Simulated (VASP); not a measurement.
Write the native input for VASP 6.6.1 that does the following.

| Item | Value |
| --- | --- |
| Task | single point |
| Functional | PBE |
| Potentials or basis | VASP PAW PBE potentials, release 64 (Si, Cl) |
| Cutoff | 400 eV |
| k mesh | 1 × 1 × 1 |
| Occupations | gaussian, width 0.01 eV |
| Spin | no spin polarisation |
| Further INCAR settings | ALGO = Normal; EDIFF = 1e-06; NBANDS = 24; ISYM = 0 |

The structure of SiCl4 lies in POSCAR:

```
SiCl4                                   
1.0
   13.6392887914      0.0000000000      0.0000000000
    0.0000000000     14.1392887914      0.0000000000
    0.0000000000      0.0000000000     14.6392887914
  Si              Cl            
     1     4
Selective dynamics
Direct
     0.5000000393999997    0.5035362727000035    0.4999999813000002   F   F   F
     0.4615768251042013    0.5897022705894709    0.6053824792235807   T   T   T
     0.5340449677960858    0.3730472470123524    0.5492185240559304   T   T   T
     0.3859544792512176    0.4927647267259463    0.4110339811763256   T   T   T
     0.6184232387641950    0.5586326473464650    0.4343649004984350   T   T   T
```

One way to write it, as run:

INCAR

```
SYSTEM = SiCl4
PREC = Accurate
ENCUT = 400
EDIFF = 1E-6
ISMEAR = 0
SIGMA = 0.01
LREAL = .FALSE.
LASPH = .TRUE.
NELM = 60
ALGO = Normal
ISIF = 2
LWAVE = .FALSE.
LCHARG = .FALSE.
GGA = PE
NBANDS = 24
ISYM = 0
```

KPOINTS

```
Automatic mesh
0
G
  1 1 1
  0 0 0
```

Potentials or basis: VASP PAW PBE potentials, release 64 (Si, Cl).

Run with:

```console
$ cat potpaw_PBE.64/Si/POTCAR potpaw_PBE.64/Cl/POTCAR > POTCAR
$ mpirun -np 1 vasp_gam > vasp.out
```

It gave:

- Largest force: 0.009 eV/Å
- Gap between the frontier levels: 6.19 eV

Run time: 99 s on 1 thread of Intel(R) Xeon(R) 6975P-C (Granite Rapids), with other jobs on the host, peak memory 1.4 GiB.
